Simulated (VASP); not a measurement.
A convergence study with VASP on Ti (hcp): one setting is varied, all else stays as given below, so the limit is that of these other settings.

```xyz
2
Lattice="1.4750 -2.5548 0.0000 1.4750 2.5548 0.0000 0.0000 0.0000 4.6800" Properties=species:S:1:pos:R:3 pbc="T T T"
Ti     1.4750     0.8516     1.1700
Ti     1.4750    -0.8516     3.5100
```

The numbers are results of LDA (Ceperley-Alder, Perdew-Zunger), VASP's LDA PAW potentials (set 64) (plane waves; VASP 6.6.1), not measurements. The tightest run used: 550 eV cut-off, 24×24×14 Γ-centred mesh, first-order Methfessel-Paxton smearing of 0.10 eV, potentials Ti_sv.

```
setting       E (eV/atom)  pressure (GPa)  irreducible k-points
------------  -----------  --------------  --------------------
1×1×1 mesh        -8.3352           28.37                     1
2×2×1 mesh        -8.8248          -16.79                     2
3×3×2 mesh        -8.5357          -10.76                     6
4×4×2 mesh        -8.4689           -9.58                     8
5×5×3 mesh        -8.4989          -10.05                    10
6×6×3 mesh        -8.4810           -9.31                    14
7×7×4 mesh        -8.4988           -9.75                    24
8×8×4 mesh        -8.5074          -10.10                    30
9×9×5 mesh        -8.4998           -9.97                    36
10×10×6 mesh      -8.4965           -9.88                    56
11×11×6 mesh      -8.4973           -9.92                    64
```

Problem. These are the cheaper rows. Estimate the results at 24×24×14 mesh, and how far the last row shown lies from them.

Solution. 
```json
[
 {"quantity": "E (eV/atom)", "tightest run": "-8.4989", "last row shown is off by": "0.0015"},
 {"quantity": "pressure (GPa)", "tightest run": "-9.88", "last row shown is off by": "-0.05"}
]
```

The compound is Ti in the hcp structure. The cell was not relaxed at this level.
